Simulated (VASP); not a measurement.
An input for Quantum ESPRESSO's pw.x (written as the equivalent of a VASP run, and not itself run):

```
&CONTROL
  calculation = 'scf'
  pseudo_dir = './pseudo'
  outdir = './out'
  tprnfor = .true.
  tstress = .false.
/
&SYSTEM
  ibrav = 0
  nat = 10
  ntyp = 4
  ecutwfc = 82
  occupations = 'smearing'
  smearing = 'gaussian'
  degauss = 0.00147
  input_dft = 'pbe0'
  nqx1 = 2
  nqx2 = 2
  nqx3 = 2
/
&ELECTRONS
  conv_thr = 7.3e-08
  electron_maxstep = 100
/
ATOMIC_SPECIES
  Cs 132.905 Cs.upf
  Ag 107.868 Ag.upf
  Bi 208.980 Bi.upf
  Br 79.904 Br.upf
CELL_PARAMETERS angstrom
     0.0000000    5.7441500    5.7441500
     5.7441500    0.0000000    5.7441500
     5.7441500    5.7441500    0.0000000
ATOMIC_POSITIONS crystal
  Cs   0.7434060  0.7539960  0.7464870
  Cs   0.2460570  0.2514610  0.2522820
  Ag   0.4969660  0.4949310  0.5005440
  Bi  -0.0012530  0.0056360  0.0055540
  Br   0.7587150  0.2434770  0.2407180
  Br   0.2558530  0.7463600  0.7541440
  Br   0.2556800  0.7491110  0.2525940
  Br   0.7470290  0.2541950  0.7496420
  Br   0.2444770  0.2530700  0.7501640
  Br   0.7530710  0.7477610  0.2478710
K_POINTS automatic
  2 2 2 0 0 0
```

Q: Write the VASP files for the same calculation (PBE0).

A: Several could match; the one computed here: 
File KPOINTS:
```
Automatic mesh
0
Gamma
2 2 2
0 0 0
```

INCAR:
```
AEXX  =  0.25
ALGO  =  Normal
EDIFF  =  1E-6
ENCUT  =  300
GGA  =  PE
HFRCUT  =  -1
ISIF  =  2
ISMEAR  =  0
ISYM  =  3
LASPH  =  .True.
LCHARG  =  .False.
LHFCALC  =  .True.
LMAXMIX  =  4
LREAL  =  .False.
LWAVE  =  .False.
NELM  =  100
PREC  =  Accurate
PRECFOCK  =  Fast
SIGMA  =  0.02
SYSTEM  =  Cs2AgBiBr6
```

POSCAR:
```
Cs2AgBiBr6
8.1234550
  0.0000000000   0.7071067668   0.7071067668
  0.7071067668   0.0000000000   0.7071067668
  0.7071067668   0.7071067668   0.0000000000
Cs Ag Bi Br
2 1 1 6
Direct
  0.7434060000   0.7539960000   0.7464870000
  0.2460570000   0.2514610000   0.2522820000
  0.4969660000   0.4949310000   0.5005440000
 -0.0012530000   0.0056360000   0.0055540000
  0.7587150000   0.2434770000   0.2407180000
  0.2558530000   0.7463600000   0.7541440000
  0.2556800000   0.7491110000   0.2525940000
  0.7470290000   0.2541950000   0.7496420000
  0.2444770000   0.2530700000   0.7501640000
  0.7530710000   0.7477610000   0.2478710000
```

POTCAR, in this order: Cs_sv Ag Bi_d Br (PBE.64 set). Program: vasp_std.

Limits of the translation: the potentials are each code's own (VASP's PAW set, PseudoDojo norm-conserving files in pw.x), so ENCUT and ecutwfc are chosen apart and not converted; conv_thr bounds pw.x's estimated SCF error, while EDIFF bounds the energy change between steps; the singularity of exact exchange is treated differently by default.

The structure comes from a computed database's Cs2AgBiBr6 entry; how it stands against other phases isn't given here. The cell was not relaxed at this level, atoms are displaced from their ideal sites. The k-mesh is coarse (spacing up to 0.47 per Å, 2π included), so the numbers may not be converged in it.
